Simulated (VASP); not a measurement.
All values below come from revTPSS meta-GGA, VASP's PBE PAW potentials (set 64) (plane waves; VASP).

The input files of a VASP run:

KPOINTS_OPT:
```
k-points along high-symmetry lines
6
Line-mode
Reciprocal
  0.000000   0.000000   0.000000 ! GAMMA
  0.000000   0.500000   0.000000 ! M

  0.000000   0.500000   0.000000 ! M
 -0.333333   0.666667   0.000000 ! K

 -0.333333   0.666667   0.000000 ! K
  0.000000   0.000000   0.000000 ! GAMMA

  0.000000   0.000000   0.000000 ! GAMMA
  0.000000   0.000000   0.500000 ! A

  0.000000   0.000000   0.500000 ! A
  0.000000   0.500000   0.500000 ! L

  0.000000   0.500000   0.500000 ! L
 -0.333333   0.666667   0.500000 ! H

 -0.333333   0.666667   0.500000 ! H
  0.000000   0.000000   0.500000 ! A

  0.000000   0.500000   0.500000 ! L
  0.000000   0.500000   0.000000 ! M

 -0.333333   0.666667   0.500000 ! H
 -0.333333   0.666667   0.000000 ! K
```

File KPOINTS:
```
Automatic mesh
0
Gamma
11 11 7
0 0 0
```

### POSCAR
```
MnAs
5.4506150
  0.3302569765  -0.5720217797   0.0000000000
  0.3302569765   0.5720217797   0.0000000000
  0.0000000000   0.0000000000   0.9999999591
Mn As
2 2
Cartesian
  0.0000000000   0.0000000000   0.4999999795
  0.0000000000   0.0000000000   0.0000000000
  0.3302569765   0.1906743079   0.2499999898
  0.3302569765  -0.1906743079   0.7499999693
```

INCAR:
```
# general
SYSTEM =MnAs
PREC   =Accurate
ENCUT  =520   # plane-wave cut-off (eV)
LREAL  =.FALSE.
LASPH  =.TRUE.   # aspherical one-centre terms

# electronic loop
EDIFF  =1E-7
NELM   =100   # most electronic steps
ALGO   =Normal
LMAXMIX=4
LMIXTAU=.TRUE.

# smearing
ISMEAR =-5

# functional
METAGGA=RTPSS

# spin
ISPIN  =2
MAGMOM =2*2.9 2*-0.1

# ions
ISIF   =2   # forces and stress, cell fixed

# output
LWAVE  =.FALSE.
LCHARG =.FALSE.
LORBIT =11
NEDOS  =601

# other
LEFG   =.TRUE.
```

POTCAR, in this order: Mn_pv As (PBE.64 set). Program: vasp_std.

### Question
What will the output report for the number of irreducible k-points (NKPTS), largest plane-wave count, number of space-group operations, FFT grid (NGX, NGY, NGZ)?

### Answer

```
Item                                           Value
--------------------------------------  ------------
number of irreducible k-points (NKPTS)            64
largest plane-wave count                        1665
number of space-group operations                  24
FFT grid (NGX, NGY, NGZ)                28 × 28 × 42
```

The compound is MnAs in the NiAs type structure. It was relaxed first, which changed the volume by -10 %.
